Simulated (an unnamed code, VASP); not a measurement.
**Two plane-wave programs on CaCl2**

```
CELL_PARAMETERS angstrom
3.88751 0.00000 0.00000
-1.94375 3.36668 0.00000
0.00000 0.00000 32.00000
ATOMIC_POSITIONS crystal
Ca 0.00000 0.00000 0.50000
Cl 0.33333 0.66667 0.55057
Cl 0.33333 0.66667 0.44943
```

The cell was built by a generator and needn't be a form met in nature.

Alike in both runs: functional PBE; dispersion D3(BJ); k mesh 9 × 9 × 1; occupations gaussian, width 0.02 eV; no spin polarisation.

The unnamed code relaxed the structure, and its values are those at the end. VASP's run is a single point on that final structure, the one shown.

|  | VASP | unnamed code |
| --- | --- | --- |
| version | VASP 6.6.1 | unnamed code |
| potentials or method | VASP PAW PBE potentials, release 64 (Ca_sv, Cl) | scalar-relativistic, plane waves, PAW |
| plane-wave cutoff (eV) | 520 | 420 |
| valence electrons in the cell | 24 | 24 |

VASP gave:

| Item | Value |
| --- | --- |
| gap on the k mesh at the Fermi level (eV) | 4.84 |
| least direct gap on the mesh (eV) | 4.85 |
| rms of the force components (eV/Å) | 0.010 |

Q: What did the unnamed code give for the same quantities?

A: gap on the k mesh at the Fermi level (eV): 4.83; least direct gap on the mesh (eV): 4.84; rms of the force components (eV/Å): 0.000.

A hybrid or GW would open this gap; PBE tends to underestimate it.
